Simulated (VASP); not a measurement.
## From VASP inputs to the unnamed code: Te2W (fluorite)

INCAR

```
LASPH = .TRUE.
NBANDS = 20
IBRION = 2
LWAVE = .FALSE.
ISMEAR = -1
PREC = Accurate
NELM = 120
ENCUT = 600
EDIFF = 1E-7
LREAL = .FALSE.
EDIFFG = -5E-3
LCHARG = .FALSE.
ISIF = 3
SIGMA = 0.02
GGA = PS
NSW = 40
```

KPOINTS

```
KPOINTS created by Atomic Simulation Environment
0
Gamma
6 6 6
0 0 0
```

POSCAR

```
W  Te
 1.0000000000000000
     0.0000000000000000    3.3230676963286143    3.3230676963286143
     3.3230676963286143    0.0000000000000000    3.3230676963286143
     3.3230676963286143    3.3230676963286143    0.0000000000000000
 W   Te
   1   2
Cartesian
 -0.0000000000000000  0.0000000000000000  0.0000000000000000
  1.6615338481643067  1.6615338481643067  1.6615338481643067
  4.9846015444929206  4.9846015444929206  4.9846015444929206
```

VASP ran with the recommended PBE PAW datasets (26 valence electrons in the cell).

Question: Translate these files to an unnamed-code input.

Answer: 

```yaml
crystal:
  lattice:
    - [0.0, 3.3230676963, 3.3230676963]
    - [3.3230676963, 0.0, 3.3230676963]
    - [3.3230676963, 3.3230676963, 0.0]
  atoms:
    - { symbol: W, position: [0.0, 0.0, 0.0] }
    - { symbol: Te, position: [0.25, 0.25, 0.25] }
    - { symbol: Te, position: [0.75, 0.75, 0.75] }
kpoints:
  mp_grid: { grid: [6, 6, 6] }
hamiltonian:
  xc: pbesol
scf:
  occupations: { method: fermi_dirac, width: 0.02 }
relax:
  f_tol: 0.005
  cell: {}
```

Other inputs would serve too.

```
                                              VASP                unnamed
relaxed cell vector lengths  4.639, 4.639, 4.639 Å  4.637, 4.637, 4.637 Å
        relaxed cell volume               70.57 Å³               70.52 Å³
```

The two codes use different PAW datasets and cutoffs. VASP's cell holds 26 valence electrons and the unnamed code's 46.

Timing: the PBEsol relaxation behind this (3 atoms in its input) took 55 s on one MPI rank of Intel Xeon Platinum 8488C. The command was `mpirun -np 1 vasp_std`. The host was shared with other jobs.
